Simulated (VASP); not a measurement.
VASP runs on SrS (rock salt) share one base input (PBE GGA, plane waves, VASP's PBE PAW potentials (set 64)) and change the settings named in each case.

POSCAR:
```
SrS
1
    0.0000000000     3.0100000000     3.0100000000
    3.0100000000     0.0000000000     3.0100000000
    3.0100000000     3.0100000000     0.0000000000
Sr S
1 1
Direct
  0.0000000000   0.0000000000   0.0000000000
  0.5000000000   0.5000000000   0.5000000000
```

### INCAR
```
SYSTEM=SrS
PREC=Accurate; ENCUT=400; LREAL=.False.
LASPH=.True.
EDIFF=1E-6; NELM=100; ALGO=Normal
LMAXMIX=4
ISMEAR=0; SIGMA=0.05
GGA=PE
ISIF=2
LWAVE=.False.; LCHARG=.False.
```

KPOINTS:
```
Automatic mesh
0
gamma
 7 7 7
```

POTCAR, in this order: Sr_sv S (PBE.64 set). Program: vasp_std.

```tsv
change	E(σ→0) (eV/atom)	pressure (GPa)
base run	-5.0280	1.07
IVDW = 11	-5.2148	-0.04
GGA = RP	-4.7471	2.96
IVDW = 13	-5.2460	-0.33
GGA = PS	-5.2913	-1.09
GGA = 91	-5.0771	0.91
GGA removed, LMIXTAU = .TRUE., METAGGA = TPSS	-12.0350	0.85
```
 Energies of different potentials or functionals have different zeros.

Left out are runs that ran out of time, are held back, or changed the cell or the kind of run, fixed moments of cells without a moment, rows past the twelfth, gaps on odd meshes, pressures of charged cells and columns that move by less than the noise.

The compound is SrS in the rock salt structure. The cell was not relaxed at this level.
